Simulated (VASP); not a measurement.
# TiAu: structure and properties in VASP, part 3 of 5

Wanted: the relaxed cell of TiAu and its properties. The start is a computed cell from the Materials Project.

VASP 6.6.1; PBEsol with D3(BJ); plane waves and PAW (Ti_sv, Au).

So far. Step 3 (Second relaxation): It ends with a largest force of 0.008 eV/Å and a pressure of -0.07 GPa. The volume moved by under 0.01 %: the run met its threshold at the first step. Step 4 (Density, ELF and potential (PBEsol + D3(BJ))): In this run the pressure is -0.07 GPa, small enough to go on.

## 5. Bands along the symmetry lines (PBEsol + D3(BJ))

The mesh alone shows little of the dispersion and can miss band extrema, so KPOINTS_OPT adds a path through the symmetry points after the self-consistent cycle.

Contents of INCAR:

```
SYSTEM = TiAu
PREC = Accurate
ENCUT = 400
EDIFF = 1E-06
NELM = 100
ISMEAR = 1
SIGMA = 0.2
LREAL = .FALSE.
ALGO = Normal
GGA = PS
IVDW = 12
NBANDS = 37
LORBIT = 11
LWAVE = .FALSE.
LCHARG = .FALSE.
KPAR = 4
```

Contents of POSCAR:

```
TiAu
1.0
    4.5537516112      0.0000000000      0.0000000000
    0.0000000000      2.8089588544      0.0000000000
    0.0000000000      0.0000000000      4.8635001011
Ti Au
2 2
Direct
    0.2500000000      0.0000000000      0.8166752463
    0.7500000000      0.0000000000      0.1833247537
    0.2500000000      0.5000000000      0.3211522654
    0.7500000000      0.5000000000      0.6788477346
```

Contents of KPOINTS:

```
Automatic mesh
0
Gamma
6 9 6
0 0 0
```

Contents of KPOINTS_OPT:

```
Line mode
16
Line-mode
Reciprocal
  0.00000000   0.00000000   0.00000000 GAMMA
  0.00000000  -0.50000000   0.00000000 X

  0.00000000  -0.50000000   0.00000000 X
 -0.50000000  -0.50000000   0.00000000 S

 -0.50000000  -0.50000000   0.00000000 S
 -0.50000000   0.00000000   0.00000000 Y

 -0.50000000   0.00000000   0.00000000 Y
  0.00000000   0.00000000   0.00000000 GAMMA

  0.00000000   0.00000000   0.00000000 GAMMA
  0.00000000   0.00000000  -0.50000000 Z

  0.00000000   0.00000000  -0.50000000 Z
  0.00000000  -0.50000000  -0.50000000 U

  0.00000000  -0.50000000  -0.50000000 U
 -0.50000000  -0.50000000  -0.50000000 R

 -0.50000000  -0.50000000  -0.50000000 R
 -0.50000000   0.00000000  -0.50000000 T

 -0.50000000   0.00000000  -0.50000000 T
  0.00000000   0.00000000  -0.50000000 Z

 -0.50000000   0.00000000   0.00000000 Y
 -0.50000000   0.00000000  -0.50000000 T

  0.00000000  -0.50000000  -0.50000000 U
  0.00000000  -0.50000000   0.00000000 X

 -0.50000000  -0.50000000   0.00000000 S
 -0.50000000  -0.50000000  -0.50000000 R
```

The projector-augmented-wave data sets are Ti_sv and Au (PBE family, release 64).

Launch:

```console
$ mpirun -np 4 vasp_std
```

Log:

```text
[... set-up lines as in an earlier step ...]
 entering main loop
       N       E                     dE             d eps       ncg     rms          rms(c)
DAV:   1     0.468115047337E+03    0.46812E+03   -0.18778E+04  5920   0.124E+03
DAV:   2     0.156395394723E+02   -0.45248E+03   -0.42545E+03  6062   0.381E+02
DAV:   3    -0.271214970896E+02   -0.42761E+02   -0.41527E+02  8717   0.108E+02
DAV:   4    -0.298609531853E+02   -0.27395E+01   -0.26814E+01  7927   0.236E+01
DAV:   5    -0.299546314892E+02   -0.93678E-01   -0.93665E-01  7244   0.387E+00    0.189E+01
DAV:   6    -0.263931534046E+02    0.35615E+01   -0.74503E+00  6513   0.213E+01    0.692E+00
DAV:   7    -0.261903398183E+02    0.20281E+00   -0.71163E-01  7724   0.528E+00    0.368E+00
DAV:   8    -0.261801908644E+02    0.10149E-01   -0.13201E-01  6620   0.353E+00    0.860E-01
DAV:   9    -0.261678883572E+02    0.12303E-01   -0.23092E-02  7274   0.159E+00    0.480E-01
DAV:  10    -0.261667839431E+02    0.11044E-02   -0.23893E-03  7204   0.364E-01    0.898E-02
DAV:  11    -0.261668425091E+02   -0.58566E-04   -0.12709E-04  7020   0.731E-02    0.437E-02
DAV:  12    -0.261668606140E+02   -0.18105E-04   -0.36662E-05  6866   0.387E-02    0.125E-02
DAV:  13    -0.261668615462E+02   -0.93220E-06   -0.34314E-06  6794   0.111E-02
   1 F= -.28879856E+02 E0= -.28878640E+02  d E =-.365004E-02
 Start KPOINTS_OPT (optional k-point list driver)
k-point batch [1-80\192]
       N       E                     dE             ncg
DAV:   1     0.176755343290E+05   -0.52569E+05     5933
DAV:   2    -0.183633972540E+05   -0.36039E+05     6062
DAV:   3    -0.218966633430E+05   -0.35333E+04     8902
DAV:   4    -0.221160231963E+05   -0.21936E+03     7719
DAV:   5    -0.221245357492E+05   -0.85126E+01     7300
DAV:   6    -0.221246226937E+05   -0.86944E-01     7089
DAV:   7    -0.221246256759E+05   -0.29822E-02     7192
DAV:   8    -0.221246257523E+05   -0.76357E-04     6154
DAV:   9    -0.221246257553E+05   -0.30120E-05     4294
DAV:  10    -0.221246257555E+05   -0.25205E-06     4005
[...]
k-point batch [161-192\192]
       N       E                     dE             ncg
DAV:   1     0.532836157370E+05   -0.47685E+05     2381
DAV:   2     0.392534200987E+05   -0.14030E+05     2396
DAV:   3     0.379143429079E+05   -0.13391E+04     3376
DAV:   4     0.378236289704E+05   -0.90714E+02     3286
DAV:   5     0.378190310691E+05   -0.45979E+01     2990
DAV:   6     0.378189980495E+05   -0.33020E-01     2952
DAV:   7     0.378189971262E+05   -0.92338E-03     2959
DAV:   8     0.378189971034E+05   -0.22776E-04     2633
DAV:   9     0.378189971028E+05   -0.57930E-06     1668
```

Run time: 26 s. Hardware: 4 MPI ranks of Intel Xeon 6975P-C (Granite Rapids), shared host; peak memory 1.1 GiB.

From OUTCAR (step 5):

```text
   k-points           NKPTS =     80   k-points in BZ     NKDIM =     80   number of bands    NBANDS=     37

   NELECT =      46.0000    total number of electrons

 E-fermi :  10.4951

 k-point     1 :       0.0000    0.0000    0.0000
  band No.  band energies     occupation
    ...
     20       7.2631      2.00000
     21       8.9725      2.00000
     22       9.8789      2.00012
     23      10.1002      2.01736
     24      10.3364      1.97674
     25      10.5655      0.44320
     26      12.2480     -0.00000
     27      12.7980     -0.00000
     28      12.8536     -0.00000
     29      13.1222     -0.00000
    ...

 Edisp (eV)   -2.71299

  Total      -0.04711    -0.06135    -0.04784     0.00000     0.00000     0.00000
  in kB      -1.21322    -1.57992    -1.23201     0.00000     0.00000     0.00000
  external pressure =       -1.34 kB  Pullay stress =        0.00 kB

 POSITION                                       TOTAL-FORCE (eV/Angst)
 -----------------------------------------------------------------------------------
      1.13844      0.00000      3.97190         0.000000      0.000000     -0.007977
      3.41531      0.00000      0.89160        -0.000000      0.000000      0.007977
      1.13844      1.40448      1.56192        -0.000000      0.000000     -0.003902
      3.41531      1.40448      3.30158        -0.000000      0.000000      0.003902
 -----------------------------------------------------------------------------------
    total drift:                                0.000000     -0.000000      0.000000

  FREE ENERGIE OF THE ION-ELECTRON SYSTEM (eV)
  ---------------------------------------------------
  free  energy   TOTEN  =       -28.8798563350 eV

  energy  without entropy=      -28.8762062984  energy(sigma->0) =      -28.87863966

[... 9 parts as in an earlier step ...]

[... 7 further parts left out ...]
```

Spin-orbit coupling is off here; with elements this heavy it splits and shifts levels by tenths of an eV or more.

This step gave:

| Property | Result |
| --- | --- |
| SCF cycles | 13 |
| bands | 37 |
| Fermi energy | 10.50 eV |
| pressure | -0.1342 GPa |

The electronic bands at the labelled points (eV, zero at the Fermi level; # counts the bands kept):

| point | #13 | #14 | #15 | #16 | #17 | #18 | #19 | #20 |
| --- | --- | --- | --- | --- | --- | --- | --- | --- |
| Γ | -1.52 | -0.62 | -0.39 | -0.16 | 0.07 | 1.75 | 2.30 | 2.36 |
| 0.53 of the way | -1.46 | -1.38 | 0.01 | 0.49 | 1.01 | 1.39 | 1.49 | 2.08 |
| X | -1.53 | -1.18 | -0.43 | -0.09 | -0.08 | 0.89 | 1.92 | 2.58 |
| 0.53 of the way | -1.34 | -1.28 | -0.59 | -0.40 | 0.14 | 1.52 | 1.77 | 2.05 |
| S | -1.28 | -1.28 | -0.79 | -0.79 | 0.53 | 0.53 | 2.55 | 2.55 |
| 0.47 of the way | -0.73 | -0.73 | 0.47 | 0.47 | 0.70 | 0.70 | 1.90 | 1.90 |
| Y | -0.78 | -0.78 | 0.02 | 0.02 | 0.42 | 0.42 | 1.97 | 1.97 |
| 0.53 of the way | -1.42 | -0.70 | -0.48 | -0.13 | 0.30 | 1.54 | 2.10 | 2.40 |
| Γ | -1.52 | -0.62 | -0.39 | -0.16 | 0.07 | 1.75 | 2.30 | 2.36 |
| 0.53 of the way | -1.55 | -0.76 | -0.54 | -0.31 | -0.08 | 1.53 | 2.05 | 2.25 |
| Z | -1.58 | -0.79 | -0.63 | -0.45 | -0.20 | 0.78 | 1.80 | 1.98 |
| 0.47 of the way | -0.28 | -0.03 | 0.11 | 0.29 | 0.92 | 0.98 | 1.61 | 1.66 |
| U | -0.80 | -0.75 | -0.43 | 0.20 | 0.32 | 2.36 | 2.51 | 2.52 |
| 0.47 of the way | -0.90 | -0.53 | -0.11 | 0.35 | 0.51 | 1.89 | 2.21 | 2.27 |
| R | -0.03 | -0.03 | 0.08 | 0.08 | 0.86 | 0.86 | 2.25 | 2.25 |
| 0.47 of the way | -1.70 | -1.70 | 0.53 | 0.53 | 1.38 | 1.38 | 1.63 | 1.63 |
| T | -2.98 | -2.98 | -0.78 | -0.78 | 0.58 | 0.58 | 1.55 | 1.55 |
| 0.47 of the way | -2.38 | -1.82 | -0.73 | -0.70 | 0.41 | 0.81 | 1.54 | 1.80 |
| Z | -1.58 | -0.79 | -0.63 | -0.45 | -0.20 | 0.78 | 1.80 | 1.98 |
| jump to Y | -0.78 | -0.78 | 0.02 | 0.02 | 0.42 | 0.42 | 1.97 | 1.97 |
| 0.53 of the way | -1.83 | -1.83 | -0.62 | -0.62 | 0.68 | 0.68 | 1.75 | 1.75 |
| T | -2.98 | -2.98 | -0.78 | -0.78 | 0.58 | 0.58 | 1.55 | 1.55 |
| jump to U | -0.80 | -0.75 | -0.43 | 0.20 | 0.32 | 2.36 | 2.51 | 2.52 |
| 0.53 of the way | -1.28 | -0.92 | -0.59 | 0.04 | 0.74 | 0.97 | 2.05 | 2.56 |
| X | -1.53 | -1.18 | -0.43 | -0.09 | -0.08 | 0.89 | 1.92 | 2.58 |
| jump to S | -1.28 | -1.28 | -0.79 | -0.79 | 0.53 | 0.53 | 2.55 | 2.55 |

Of the projections kept (Ti, Au), the largest for each band there; the rest of the weight can lie on other orbitals:

| point | #13 | #14 | #15 | #16 | #17 | #18 | #19 | #20 |
| --- | --- | --- | --- | --- | --- | --- | --- | --- |
| Γ | Ti 0.53 | Au 0.65 | Ti 0.90 | Ti 0.89 | Ti 0.85 | Ti 0.90 | Ti 0.92 | Ti 0.93 |
| X | Ti 0.66 | Ti 0.68 | Au 0.94 | Ti 0.98 | Ti 0.75 | Ti 0.83 | Ti 0.97 | Ti 0.96 |
| S | Ti 0.57 | Ti 0.57 | Au 0.66 | Au 0.66 | Ti 0.94 | Ti 0.94 | Ti 0.88 | Ti 0.88 |
| Y | Ti 0.84 | Ti 0.84 | Ti 0.76 | Ti 0.76 | Ti 0.63 | Ti 0.63 | Ti 0.96 | Ti 0.96 |
| Γ | Ti 0.53 | Au 0.65 | Ti 0.90 | Ti 0.89 | Ti 0.85 | Ti 0.90 | Ti 0.92 | Ti 0.93 |
| Z | Ti 0.75 | Ti 0.59 | Ti 0.89 | Ti 0.92 | Ti 0.90 | Ti 0.82 | Ti 0.99 | Ti 0.97 |

There is no gap at this level.

## 6. Density of states (PBEsol + D3(BJ))

Here the states are counted by energy and projected on the atoms. The mesh is finer than in the run before.

Edit INCAR of step 5 so:

```diff
@@ -5,3 +5,3 @@
 NELM = 100
-ISMEAR = 1
+ISMEAR = -5
 SIGMA = 0.2
@@ -16 +16,2 @@
 KPAR = 4
+NEDOS = 2001
```

POSCAR is that of step 5.

Contents of KPOINTS:

```
Automatic mesh
0
Gamma
9 14 8
0 0 0
```

Launch:

```console
$ mpirun -np 4 vasp_std
```

Log:

```text
[... set-up lines as in an earlier step ...]
 entering main loop
       N       E                     dE             d eps       ncg     rms          rms(c)
DAV:   1     0.466606580406E+03    0.46661E+03   -0.18752E+04 14826   0.123E+03
DAV:   2     0.158767616448E+02   -0.45073E+03   -0.42415E+03 15075   0.380E+02
DAV:   3    -0.271214531842E+02   -0.42998E+02   -0.41686E+02 21964   0.108E+02
DAV:   4    -0.298663293070E+02   -0.27449E+01   -0.26872E+01 20108   0.236E+01
DAV:   5    -0.299587881278E+02   -0.92459E-01   -0.92444E-01 17985   0.387E+00    0.188E+01
DAV:   6    -0.263941259543E+02    0.35647E+01   -0.75510E+00 16222   0.212E+01    0.701E+00
DAV:   7    -0.261908440360E+02    0.20328E+00   -0.71592E-01 19848   0.557E+00    0.347E+00
DAV:   8    -0.261809951209E+02    0.98489E-02   -0.13502E-01 16605   0.361E+00    0.219E+00
DAV:   9    -0.261634133188E+02    0.17582E-01   -0.31460E-02 16620   0.140E+00    0.505E-01
DAV:  10    -0.261615617149E+02    0.18516E-02   -0.58209E-03 18364   0.600E-01    0.893E-02
DAV:  11    -0.261616183945E+02   -0.56680E-04   -0.22724E-04 16832   0.993E-02    0.735E-02
DAV:  12    -0.261616520537E+02   -0.33659E-04   -0.95142E-05 16874   0.668E-02    0.172E-02
DAV:  13    -0.261616501529E+02    0.19008E-05   -0.10850E-05 17799   0.194E-02    0.118E-02
DAV:  14    -0.261616501215E+02    0.31459E-07   -0.44522E-07 10100   0.518E-03
   1 F= -.28874645E+02 E0= -.28874645E+02  d E =0.000000E+00
 -----------------------------------------------------------------------------
|                                                                             |
|           W    W    AA    RRRRR   N    N  II  N    N   GGGG   !!!           |
|           W    W   A  A   R    R  NN   N  II  NN   N  G    G  !!!           |
|           W    W  A    A  R    R  N N  N  II  N N  N  G       !!!           |
|           W WW W  AAAAAA  RRRRR   N  N N  II  N  N N  G  GGG   !            |
|           WW  WW  A    A  R   R   N   NN  II  N   NN  G    G                |
|           W    W  A    A  R    R  N    N  II  N    N   GGGG   !!!           |
|                                                                             |
|     Tetrahedron method does not include variations of the Fermi             |
|     occupations, so forces and stress will be inaccurate. We suggest        |
|     using a different smearing scheme ISMEAR = 1 or 2 for metals in         |
|     relaxations.                                                            |
|                                                                             |
 -----------------------------------------------------------------------------
```

Wall time 27 s (4 MPI ranks); peak memory 1.5 GiB.

From OUTCAR (step 6):

```text
   k-points           NKPTS =    200   k-points in BZ     NKDIM =    200   number of bands    NBANDS=     37

   NELECT =      46.0000    total number of electrons

 E-fermi :  10.4922

 k-point     1 :       0.0000    0.0000    0.0000
  band No.  band energies     occupation
    ...
     20       7.2584      2.00000
     21       8.9719      2.00000
     22       9.8791      2.00000
     23      10.1103      2.00000
     24      10.3485      2.00000
     25      10.5643      0.00000
     26      12.2469      0.00000
     27      12.8069      0.00000
     28      12.8584      0.00000
     29      13.1275      0.00000
    ...

 Edisp (eV)   -2.71299

  Total       0.08819    -0.44176     0.02190     0.00000     0.00000     0.00000
  in kB       2.27124   -11.37717     0.56396     0.00000     0.00000     0.00000
  external pressure =       -2.85 kB  Pullay stress =        0.00 kB

 POSITION                                       TOTAL-FORCE (eV/Angst)
 -----------------------------------------------------------------------------------
      1.13844      0.00000      3.97190        -0.000000     -0.000000     -0.006386
      3.41531      0.00000      0.89160         0.000000     -0.000000      0.006386
      1.13844      1.40448      1.56192         0.000000     -0.000000     -0.023409
      3.41531      1.40448      3.30158        -0.000000      0.000000      0.023409
 -----------------------------------------------------------------------------------
    total drift:                                0.000000     -0.000000      0.000000

  FREE ENERGIE OF THE ION-ELECTRON SYSTEM (eV)
  ---------------------------------------------------
  free  energy   TOTEN  =       -28.8746449103 eV

  energy  without entropy=      -28.8746449103  energy(sigma->0) =      -28.87464491

[... 7 parts as in an earlier step ...]

[... 9 further parts left out ...]
```

The DOS at the Fermi level is high for the number of transition-metal atoms. It is one value on this mesh and may be a narrow spike; if it stands, a magnetic instability is possible, which a run without spin can't show. With tetrahedra the forces and stress of a metal are not exact derivatives of the energy.

This step gave:

```yaml
scf_cycles: 14
irreducible_k_points: 200
free_energy_toten: -28.87 eV
fermi_energy: 10.49 eV
pressure: -0.2847 GPa
dos_at_the_fermi_level: 6.789 states/eV/cell
```

The density of states has structure finer than the step of the table below, so its rows give means over 0.5 eV, whole bins alone (the curve runs from -12.0 to 2.69 eV). Peaks (eV: height): total -6.52: 8.96, -6.28: 8.69, -6.09: 8.48, 2.14: 8.81; Ti d 0.03: 4.34, 0.77: 3.87, 2.14: 7.13; Au d -6.48: 6.44, -6.09: 6.43, -5.70: 6.42, -4.64: 6.89; Au p -5.66: 0.150, -1.46: 0.419, -0.76: 0.572, 0.77: 0.240; Au s -7.34: 0.516, -6.95: 0.537, -6.56: 0.528, -3.38: 0.324.

States under -12.0 eV and over 2.7 eV are left out. Density of states against energy, zero at the Fermi level; means over each step; values in states/eV/cell:

| energy (eV) | total | Ti d | Au d | Au p | Au s |
| --- | --- | --- | --- | --- | --- |
| -10.0 | 0 | 0 | 0 | 0 | 0 |
| -9.5 | 0.0122 | 0 | 1.6e-4 | 2.8e-5 | 0.00525 |
| -9.0 | 0.203 | 4.4e-4 | 0.00425 | 0.00219 | 0.0859 |
| -8.5 | 0.414 | 0.00231 | 0.0214 | 0.00778 | 0.170 |
| -8.0 | 0.633 | 0.00648 | 0.0666 | 0.0157 | 0.243 |
| -7.5 | 1.29 | 0.0334 | 0.375 | 0.0272 | 0.382 |
| -7.0 | 3.85 | 0.138 | 2.22 | 0.0548 | 0.423 |
| -6.5 | 7.55 | 0.267 | 5.36 | 0.0865 | 0.335 |
| -6.0 | 6.89 | 0.235 | 5.24 | 0.0955 | 0.140 |
| -5.5 | 6.07 | 0.204 | 4.69 | 0.107 | 0.0840 |
| -5.0 | 5.84 | 0.222 | 4.65 | 0.0885 | 0.0672 |
| -4.5 | 6.20 | 0.232 | 5.02 | 0.102 | 0.110 |
| -4.0 | 4.72 | 0.194 | 3.59 | 0.115 | 0.181 |
| -3.5 | 2.09 | 0.187 | 1.05 | 0.115 | 0.248 |
| -3.0 | 0.983 | 0.137 | 0.314 | 0.0995 | 0.134 |
| -2.5 | 0.794 | 0.125 | 0.199 | 0.111 | 0.0754 |
| -2.0 | 1.08 | 0.238 | 0.229 | 0.155 | 0.0621 |
| -1.5 | 2.34 | 0.776 | 0.313 | 0.345 | 0.0521 |
| -1.0 | 2.44 | 0.939 | 0.289 | 0.359 | 0.0382 |
| -0.5 | 4.25 | 2.26 | 0.457 | 0.366 | 0.0556 |
| 0.0 | 4.65 | 2.95 | 0.478 | 0.162 | 0.0387 |
| 0.5 | 4.53 | 2.80 | 0.525 | 0.185 | 0.0386 |
| 1.0 | 3.53 | 2.37 | 0.341 | 0.152 | 0.0187 |
| 1.5 | 3.58 | 2.68 | 0.274 | 0.111 | 0.00990 |
| 2.0 | 6.55 | 5.26 | 0.466 | 0.100 | 0.0116 |

The finer mesh and the other smearing move the Fermi level by -0.00 eV from the 6×9×6 run, a small shift, which tests the Fermi level alone. Of the states within 0.3 eV of the Fermi level, the largest shares in the PAW spheres are Ti d 63 % and Au d 10 %. The rest lies in smaller channels or between the spheres.

## 7. Core-level energies (PBEsol + D3(BJ))

Core levels shift with the potential at each site, so they tell like atoms on unlike sites apart.

Contents of INCAR:

```
SYSTEM = TiAu
PREC = Accurate
ENCUT = 400
EDIFF = 1E-06
NELM = 100
ISMEAR = 1
SIGMA = 0.2
LREAL = .FALSE.
ALGO = Normal
GGA = PS
IVDW = 12
NBANDS = 29
LORBIT = 11
LWAVE = .FALSE.
LCHARG = .FALSE.
KPAR = 4
ICORELEVEL = 1
```

POSCAR is that of step 6.

Contents of KPOINTS:

```
Automatic mesh
0
Gamma
6 9 6
0 0 0
```

Launch:

```console
$ mpirun -np 4 vasp_std
```

Log:

```text
[... set-up lines as in an earlier step ...]
 entering main loop
       N       E                     dE             d eps       ncg     rms          rms(c)
[... 14 cycles as in an earlier step ...]
   1 F= -.28879856E+02 E0= -.28878639E+02  d E =-.365093E-02
```

Run time: 10 s. Hardware: 4 MPI ranks; peak memory 0.83 GiB; 38 s of CPU time.

OUTCAR, selected parts (step 7):

```text
   NELECT =      46.0000    total number of electrons

 the core state eigenenergies are
   1-  1s  -4852.6870  2s   -521.1249  2p   -428.4320
   2-  1s  -4852.6870  2s   -521.1249  2p   -428.4320
   3-  1s -80737.0043  2s -14233.3528  2p -12299.5625  3s  -3350.6577  3p  -2790.0292
       3d  -2192.3347  4s   -718.1253  4p   -534.3504  4d   -314.0247  4f    -69.4205
       5s    -96.2959  5p    -47.5486
   4-  1s -80737.0043  2s -14233.3528  2p -12299.5625  3s  -3350.6577  3p  -2790.0292
       3d  -2192.3347  4s   -718.1253  4p   -534.3504  4d   -314.0247  4f    -69.4205
       5s    -96.2959  5p    -47.5486

 E-fermi :  10.4950

 Edisp (eV)   -2.71299

[... 20 parts as in an earlier step ...]

[... 1 further part left out ...]
```

These are scalar-relativistic Kohn-Sham levels of the ground state, with no core hole, so they are not binding energies.

This step gave:

```
bands                : 29
irreducible k-points : 80
free energy (TOTEN)  : -28.88 eV
pressure             : -0.07465 GPa
```

Kohn-Sham core levels. Core levels, by row:

| atom | shell | level below the Fermi level (eV) |
| --- | --- | --- |
| Ti1 | 1s | 4863 |
| Ti1 | 2s | 531.6 |
| Ti1 | 2p | 438.9 |
| Ti2 | 1s | 4863 |
| Ti2 | 2s | 531.6 |
| Ti2 | 2p | 438.9 |
| Au3 | 1s | 80748 |
| Au3 | 2s | 14244 |
| Au3 | 2p | 12310 |
| Au3 | 3s | 3361 |
| Au3 | 3p | 2801 |
| Au3 | 3d | 2203 |
| Au3 | 4s | 728.6 |
| Au3 | 4p | 544.8 |
| Au3 | 4d | 324.5 |
| Au3 | 4f | 79.92 |
| Au3 | 5s | 106.8 |
| Au3 | 5p | 58.04 |
| Au4 | 1s | 80748 |
| Au4 | 2s | 14244 |
| Au4 | 2p | 12310 |
| Au4 | 3s | 3361 |
| Au4 | 3p | 2801 |
| Au4 | 3d | 2203 |
| Au4 | 4s | 728.6 |
| Au4 | 4p | 544.8 |
| Au4 | 4d | 324.5 |
| Au4 | 4f | 79.92 |
| Au4 | 5s | 106.8 |
| Au4 | 5p | 58.04 |

Atoms of one element give levels within 0.1 eV of each other.

(Continued in part 4 of 5.)

[Lines on the potential files, build, host, timing and source positions are cut from VASP's logs without a mark.]

[Logs are printed without paths, hosts, clocks, repeated set-up lines and the standing remarks that a program may print on its own settings, such as how far it seeks lower states.]

[Hosts, paths, dates, database ids (printed as entryN), source tags and the programs' standing remarks are cut or masked in the printed files.]

[A measured line is paired with the nearest computed mode of its activity, which favours agreement.]

[In band tables of VASP the shares of atoms and orbitals are scaled to a sum of 1 inside the atoms' spheres.]
